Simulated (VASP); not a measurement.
VASP runs on AlB2 (AlB2 type) share one base input (PBE GGA, plane waves, VASP's PBE PAW potentials (set 64)) and change the settings named in each case.

INCAR:
```
SYSTEM = AlB2
PREC = Accurate
ENCUT = 520
EDIFF = 1E-6
NELM = 100
ALGO = Normal
LREAL = .FALSE.
LASPH = .TRUE.
ISMEAR = 1
SIGMA = 0.1
GGA = PE
LWAVE = .FALSE.
LCHARG = .FALSE.
ISIF = 2
```

File KPOINTS:
```
Regular mesh
0
G
 10 10 8
```

**POSCAR**
```
AlB2
1
    1.5351000000    -2.6588710000     0.0000000000
    1.5351000000     2.6588710000     0.0000000000
    0.0000000000     0.0000000000     3.3252000000
Al B
1 2
Direct
  0.0000000000   0.0000000000   0.0000000000
  0.3333330000   0.6666670000   0.5000000000
  0.6666670000   0.3333330000   0.5000000000
```

POTCAR, in this order: Al B (PBE.64 set). Program: vasp_std.

```json
[
 {"change": "base run", "E(σ→0) (eV/atom)": "-5.7427", "pressure (GPa)": "-9.96", "−TS (eV)": "-0.0008"},
 {"change": "IVDW = 12", "E(σ→0) (eV/atom)": "-6.0252", "pressure (GPa)": "-15.09", "−TS (eV)": "-0.0008"},
 {"change": "GGA = RE", "E(σ→0) (eV/atom)": "-5.5223", "pressure (GPa)": "-7.75", "−TS (eV)": "-0.0005"},
 {"change": "AGGAC = 0.0, GGA = BO, LUSE_VDW = .TRUE., PARAM1 = 0.1833333333, PARAM2 = 0.22", "E(σ→0) (eV/atom)": "-4.7485", "pressure (GPa)": "-9.58", "−TS (eV)": "-0.0012"},
 {"change": "GGA = AM", "E(σ→0) (eV/atom)": "-6.0423", "pressure (GPa)": "-12.70", "−TS (eV)": "-0.0007"},
 {"change": "GGA removed, LMIXTAU = .TRUE., METAGGA = TPSS", "E(σ→0) (eV/atom)": "-7.9243", "pressure (GPa)": "-11.29", "−TS (eV)": "-0.0006"},
 {"change": "GGA removed, LMIXTAU = .TRUE., METAGGA = SCAN", "E(σ→0) (eV/atom)": "-7.5741", "pressure (GPa)": "…", "−TS (eV)": "-0.0002"}
]
```

Problem. One entry is withheld; supply it.

Solution. 
- GGA removed, LMIXTAU = .TRUE., METAGGA = SCAN, pressure (GPa): -12.95

Energies of different potentials or functionals have different zeros.

Left out are runs that ran out of time, are held back, or changed the cell or the kind of run, fixed moments of cells without a moment, rows past the twelfth, gaps on odd meshes, pressures of charged cells and columns that move by less than the noise.

The compound is AlB2 in the AlB2 type structure. The cell is a generated one that was not relaxed, and it is stretched: the pressures are negative, so it would shrink if relaxed. −TS is the Methfessel–Paxton smearing term, not a physical entropy. The electron count is odd and the run is not spin-polarised, which forces a metal.
